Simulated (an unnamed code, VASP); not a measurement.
# Cross-check of GaSi2P between VASP and the unnamed code

One calculation is typed for both programs; each brings its own data sets. How far apart do they land? The cell is generated by rule, not measured, and may not be a known phase. The cell is taken from a series of runs on this material, whose earlier steps may have relaxed, scaled, displaced or heated it; both programs get it as it stands. Other levels of theory on this material are compared in a session of their own.

Method: plane waves, with VASP 6.6.1 beside it; PBEsol, spin-orbit coupling, in the unnamed code.

The structure was built from a prototype and need not be the compound's stable phase.

## 1. The starting structure

Symmetry: Pmn2_1, No. 31, orthorhombic system. The conventional cell has a = 3.842 Å, b = 7.684 Å, c = 5.438 Å, α = 90.00°, β = 90.00°, γ = 90.00°. Nearest to Ga lie 3 P at 2.37 Å and 1 Si at 2.41 Å. Nearest to P lie 1 Si at 2.27 Å and 3 Ga at 2.37 Å. Si has 1 P at 2.27 Å and 3 Si at 2.35 Å nearest. Nearest to Si lie 3 Si at 2.35 Å and 1 Ga at 2.41 Å. It derives from GaP. Farther neighbours are not listed.

## 2. The unnamed code: single point, PBEsol, spin-orbit coupling

The unnamed code runs on its PAW fully relativistic soft_1 files.

With cell and atoms fixed, the geometry can't cause a difference; cores, projectors, grids and the points listed under the comparison can.

input.yaml reads:

```yaml
crystal:
  lattice:
    - [3.8421518345, 0.0, 0.0]
    - [0.0, 5.4375237944, -2.7723e-06]
    - [0.0, -3.9206e-06, 7.6837636921]
  atoms:
    - { symbol: Ga, position: [0.0, 0.0105496704, 0.1195673502] }
    - { symbol: P, position: [0.5, 0.265858094, 0.1263065093] }
    - { symbol: Ga, position: [0.5, 0.5105497565, 0.3815072346] }
    - { symbol: P, position: [0.0, 0.7658580403, 0.374768288] }
    - { symbol: Si, position: [0.0, -0.0124346698, 0.6251886117] }
    - { symbol: Si, position: [0.5, 0.2360271927, 0.62751969] }
    - { symbol: Si, position: [0.5, 0.4875649328, 0.8758864662] }
    - { symbol: Si, position: [0.0, 0.736026983, 0.8735545645] }
kpoints:
  mp_grid: { grid: [6, 4, 4] }
  band_path:
    path:
      - [0.0, 0.0, 0.0]
      - [-0.5, 0.0, 0.0]
      - [-0.5, 0.0, 0.5]
      - [0.0, 0.0, 0.5]
      - [0.0, -0.5, 0.5]
      - [-0.5, -0.5, 0.5]
      - [-0.5, -0.5, 0.0]
      - [0.0, -0.5, 0.0]
      - [0.0, -0.15, 0.0]
    npoints: 1
hamiltonian:
  xc: pbesol
  pseudopotentials: { kind: paw_fr, paw: { folder: soft_1 }, xc_functional: pbe }
scf:
  occupations: { method: fermi_dirac, width: 0.02 }
  n_extra_bands: 12
magnetization:
  noncollinear: true
  spin_orbit: true
output:
  eigenvalues: true
  forces: true
  stress: true
```

Started as:

```sh
$ dft run input.yaml --threads 4 --pin off --max-ram 17510MiB --backend cpu --events-out ev --progress --plain --runs-dir out
```

Numbers of over 12 decimals in the logs are rounded to 6 here.

What it wrote:

```text
Warning: the atoms were moved onto the symmetric positions of the space group found under crystal.symmetry.tolerance 1.0e-5 (fractional; no operation is sought that the atoms, as they stand in a round, miss by more than twice it, and no atom is moved by as much as it), and the run uses the moved positions. Before a round's move an operation carried an atom to 3.75e-6 Å from where it should land, the largest such dist [...]
scf.n_extra_bands = 12 over 52 filled bands (N_el = 52.0): the run solves 64 bands
Engine: dft, aarch64-unknown-linux-gnu
Pseudopotentials: kind: paw_fr
Pseudopotential: Ga, paw, valence charge 13, recommended cutoff 420 eV (normal), soft_1/Ga.paw
Pseudopotential: P, paw, valence charge 5, recommended cutoff 420 eV (normal), soft_1/P.paw
Pseudopotential: Si, paw, valence charge 4, recommended cutoff 420 eV (normal), soft_1/Si.paw
Functional definition: PBEsol
  exchange = pbesol_x
  correlation = pbesol_c
non-collinear run that drives no moment, with spin-orbit: no starting moment large enough to seed its density (crystal.atoms[].spin), no starting occupations that ask for one, no magnetisation constraint and no magnetic field, so the semilocal B_xc is pinned to zero
Crystal: 8 atoms, lattice volume = 160.528 Å³
Basis set: ecut = 420 eV, 3115 PW (Γ), exchange–correlation on 54×80×108 points (8 copies of the dense FFT grid, shifted against one another)
Bands: 64, of which v1, the nominal top of the filled ones, is band 52 counted from 1 (51 counted from 0)
Symmetry: 4 space group operations + 4 with time reversal
Magnetic group: BNS 31.124 (UNI 222), of the structure as read, at distance tolerance 5.4e-5 Å
k-points: 36 of 96 (time reversal used)
Projection manifold: j_resolved (fully-relativistic pseudo-atomic orbitals)
Non-local potential: Ga, projectors of the file, resolved by j, l = 0: 2, l = 1: 4, l = 2: 6, l = 3: 2
Non-local potential: P, projectors of the file, resolved by j, l = 0: 2, l = 1: 4, l = 2: 2
Non-local potential: Si, projectors of the file, resolved by j, l = 0: 2, l = 1: 4, l = 2: 2
PAW form: soft (Blöchl's): semilocal exchange-correlation on the pseudo side does not see the compensation charge
PAW frozen core: Ga, regenerated for the run's functional, and the local potential with it (the file was generated under x = pbe(κ = 0.804, μ = 0.219515), c = pbe(β = 0.066725))
PAW frozen core: P, regenerated for the run's functional, and the local potential with it (the file was generated under x = pbe(κ = 0.804, μ = 0.219515), c = pbe(β = 0.066725))
PAW frozen core: Si, regenerated for the run's functional, and the local potential with it (the file was generated under x = pbe(κ = 0.804, μ = 0.219515), c = pbe(β = 0.066725))
PAW one-centre angular grid: Ga, 590 points (default); XC on 64 Gauss nodes
PAW one-centre angular grid: P, 110 points (default); XC on 64 Gauss nodes
PAW one-centre angular grid: Si, 110 points (default); XC on 64 Gauss nodes
Initial density: superposition of atomic densities (chi_scale 0.1, normalization cell, long waves kept (reshape's long-wave potential 0.06 eV rms))
Initial wavefunctions: pseudopotential atomic-orbital guess
Functional: x = pbesol(κ = 0.804, μ = 0.123457), c = pbesol(β = 0.046)
SCF iter   1: F=—  HF=-11454.878679 eV  |F-HF|=—  |Δ(HF+E_count)|=         —  Δρ=4.53e-2  dr2=3.08e0  dr2_m=0.00e0 (ungated)  ethr=3.10e-3  |M|=0.00e0 ∫|m|=0.00e0 μB  |m|>n=0.0e0 m-floor=0.0e0 τ_xc=0.0e0  β_m=0.30  ⟨swp⟩=8.9  Hψ=13404  notcnv=0  defer=5
preconditioner: auto → Resta (q_TF=auto, 2.261 Å⁻¹)  ε∞=4.5  [insulator: Δε(μ)=1.064 eV  Ē_g=11.348 eV  σ=0.020 eV  W_gap=1.00  n_scr=32 (ndim 8)  ℏωp=21.1 eV  f_vac=0.000  D(μ)=0.00/eV (n_scr^D=0)  ε∞_Penn≈4.5]
spin=Noncollinear: Resta preconditioning applied to the charge; magnetization (m_x, m_y, m_z) channels mix plain (no charge-response kernel on spin).
SCF iter   2: F=—  HF=-11454.471647 eV  |F-HF|=—  |Δ(HF+E_count)|=   4.07e-1  Δρ=3.37e-2  dr2=1.63e0  dr2_m=0.00e0 (ungated)  ethr=3.10e-3  |M|=0.00e0 ∫|m|=0.00e0 μB  |m|>n=0.0e0 m-floor=0.0e0 τ_xc=0.0e0  β_m=0.65  ⟨swp⟩=1.4  Hψ=2703  notcnv=0  defer=93
SCF iter   3: F=—  HF=-11454.065180 eV  |F-HF|=—  |Δ(HF+E_count)|=   4.06e-1  Δρ=4.42e-3  dr2=2.89e-2  dr2_m=0.00e0 (ungated)  ethr=3.10e-3  |M|=0.00e0 ∫|m|=0.00e0 μB  |m|>n=0.0e0 m-floor=0.0e0 τ_xc=0.0e0  β_m=0.61  ⟨swp⟩=3.6  Hψ=3482  notcnv=0  defer=93
SCF iter   4: F=—  HF=-11454.049165 eV  |F-HF|=—  |Δ(HF+E_count)|=   1.60e-2  Δρ=1.96e-3  dr2=9.22e-3  dr2_m=0.00e0 (ungated)  ethr=5.56e-5  |M|=0.00e0 ∫|m|=0.00e0 μB  |m|>n=0.0e0 m-floor=0.0e0 τ_xc=0.0e0  β_m=0.63  ⟨swp⟩=3.6  Hψ=4810  notcnv=0  defer=204
SCF iter   5: F=—  HF=-11454.049822 eV  |F-HF|=—  |Δ(HF+E_count)|=   6.57e-4  Δρ=7.75e-4  dr2=1.28e-3  dr2_m=0.00e0 (ungated)  ethr=1.77e-5  |M|=0.00e0 ∫|m|=0.00e0 μB  |m|>n=0.0e0 m-floor=0.0e0 τ_xc=0.0e0  β_m=0.81  ⟨swp⟩=2.1  Hψ=4209  notcnv=0  defer=204
SCF iter   6: F=—  HF=-11454.050730 eV  |F-HF|=—  |Δ(HF+E_count)|=   9.08e-4  Δρ=1.96e-4  dr2=1.18e-4  dr2_m=0.00e0 (ungated)  ethr=2.47e-6  |M|=0.00e0 ∫|m|=0.00e0 μB  |m|>n=0.0e0 m-floor=0.0e0 τ_xc=0.0e0  β_m=0.84  ⟨swp⟩=3.0  Hψ=3990  notcnv=0  defer=204
SCF iter   7: F=—  HF=-11454.050777 eV  |F-HF|=—  |Δ(HF+E_count)|=   4.66e-5  Δρ=3.29e-5  dr2=1.92e-6  dr2_m=0.00e0 (ungated)  ethr=2.27e-7  |M|=0.00e0 ∫|m|=0.00e0 μB  |m|>n=0.0e0 m-floor=0.0e0 τ_xc=0.0e0  β_m=0.85  ⟨swp⟩=2.5  Hψ=3802  notcnv=0  defer=204
SCF iter   8: F=—  HF=-11454.050757 eV  |F-HF|=—  |Δ(HF+E_count)|=   1.99e-5  Δρ=1.06e-5  dr2=1.29e-7  dr2_m=0.00e0 (ungated)  ethr=3.69e-9  |M|=0.00e0 ∫|m|=0.00e0 μB  |m|>n=0.0e0 m-floor=0.0e0 τ_xc=0.0e0  β_m=0.92  ⟨swp⟩=2.8  Hψ=4391  notcnv=0  defer=204
SCF iter   9: F=-11454.050757 eV  HF=-11454.050757 eV  |F-HF|=5.27e-9  |Δ(HF+E_count)|=   2.24e-7  Δρ=2.66e-6  dr2=1.33e-8  dr2_m=0.00e0 (ungated)  ethr=1.92e-10  |M|=0.00e0 ∫|m|=0.00e0 μB  |m|>n=0.0e0 m-floor=0.0e0 τ_xc=0.0e0  ⟨swp⟩=16.2  Hψ=11570  notcnv=0
SCF 1 converged in 9 iterations: F = -11454.050757 eV  dr2 = 1.33e-8
  greatest PAW one-centre occupation: 0.994 electrons in one spin orbital (limit 2), on the Ga atom at site 0 (counted from 0), in its partial waves of l = 2
NSCF: frozen V_eff on 9 k-points
SCF converged after 9 iterations
Magnetization: |M| = 0.0000 μB,  M = (+0.0000, +0.0000, +0.0000) μB
Absolute magnetization: 0.0000 μB (∫|m|)
  site 0: m = (+0.0000, +0.0000, +0.0000) μB, |m| = 0.0000 μB  (R = 0.98 Å)
  site 1: m = (+0.0000, +0.0000, +0.0000) μB, |m| = 0.0000 μB  (R = 0.94 Å)
  site 2: m = (+0.0000, +0.0000, +0.0000) μB, |m| = 0.0000 μB  (R = 0.98 Å)
  site 3: m = (+0.0000, +0.0000, +0.0000) μB, |m| = 0.0000 μB  (R = 0.94 Å)
  site 4: m = (+0.0000, +0.0000, +0.0000) μB, |m| = 0.0000 μB  (R = 0.94 Å)
  site 5: m = (+0.0000, +0.0000, +0.0000) μB, |m| = 0.0000 μB  (R = 0.97 Å)
  site 6: m = (+0.0000, +0.0000, +0.0000) μB, |m| = 0.0000 μB  (R = 0.94 Å)
  site 7: m = (+0.0000, +0.0000, +0.0000) μB, |m| = 0.0000 μB  (R = 0.97 Å)
Free energy (F): -11454.050757 eV
Harris-Foulkes:  -11454.050757 eV  (|F-HF|=5.27e-9)
Internal energy: -11454.050757 eV  (E = F + TS)
E sigma→0 (E₀):  -11454.050757 eV
Fermi energy:    7.143221 eV
--- Per-component energies (eV) ---
  E_band       = -111.445702
  E_kinetic    = 524.202846
  E_local      = -4167.476161  (includes V_loc(G=0)·N_el)
  E_nonlocal   = -27.472705
  E_hartree    = 2410.261641
  E_xc         = -494.174309
  E_vxc        = -426.126442  (∫ρ·V_xc dr)
  E_paw        = -6981.361328  (= ΣΔE_a)
  E_vpaw       = -835.093803  (= ΣTr[D̂ρ^β])
  E_aug_tail   = -0.000261  (compensation charges beyond the density's cutoff)
  E_ewald      = -2719.980611
  E_core_change = 1.950130  (= ΣΔE_core)
  E_smearing   = -0.000000  (= −TS)
  E_closure    = -0.000000  (closes the sum)
  Σ components = -11454.050757   (vs F -11454.050757, Δ=0.00e0)
--- Forces (eV/Å), atoms counted from 1 ---
  atom   1  Ga     0.00000000    -0.00051158    -0.00240088
  atom   2  P      0.00000000    -0.00089217     0.00266915
  atom   3  Ga     0.00000000    -0.00051158     0.00240088
  atom   4  P      0.00000000    -0.00089217    -0.00266915
  atom   5  Si    -0.00000000    -0.00027131    -0.00008279
  atom   6  Si     0.00000000     0.00168230    -0.00103642
  atom   7  Si    -0.00000000    -0.00027131     0.00008279
  atom   8  Si    -0.00000000     0.00168230     0.00103642
  max |Σ_I F_I| component: 1.45e-5 eV/Å
--- Stress (GPa, compression-positive) ---
        0.014828      -0.000000       0.000000
       -0.000000       0.000667       0.000000
        0.000000       0.000000      -0.023265
  P = ⅓ Tr σ = -0.0026 GPa (-0.026 kbar)
--- Band table (eV; the first three rows and the last of 36) ---
  k-point 0: bands = [... 48 lower, 6.7033, 6.7033, 6.7498, 6.7498, 7.5828, 7.5828, 7.7249, 7.7249, ... 8 higher]
  k-point 1: bands = [... 48 lower, 6.2125, 6.2300, 6.6646, 6.6661, 7.7424, 7.7428, 8.7386, 8.7411, ... 8 higher]
  k-point 2: bands = [... 48 lower, 6.2442, 6.2442, 6.5043, 6.5043, 7.9194, 7.9194, 8.4113, 8.4113, ... 8 higher]
  k-point 35: bands = [... 48 lower, 4.7436, 4.7436, 4.7440, 4.7440, 9.6425, 9.6425, 9.6486, 9.6486, ... 8 higher]
```

Elapsed: 35 s, on 4 threads of Arm Neoverse V2, shared host; peak memory 1.4 GiB.

(Continued in part 2 of 2.)

[Lines on the potential files, build, host, timing and source positions are cut from VASP's logs without a mark.]

[Logs are printed without paths, hosts, clocks, repeated set-up lines and the standing remarks that a program may print on its own settings, such as how far it seeks lower states.]

[Hosts, paths, dates, database ids (printed as entryN), source tags and the programs' standing remarks are cut or masked in the printed files.]

[VASP runs that did not converge can be left out without a line of their own.]
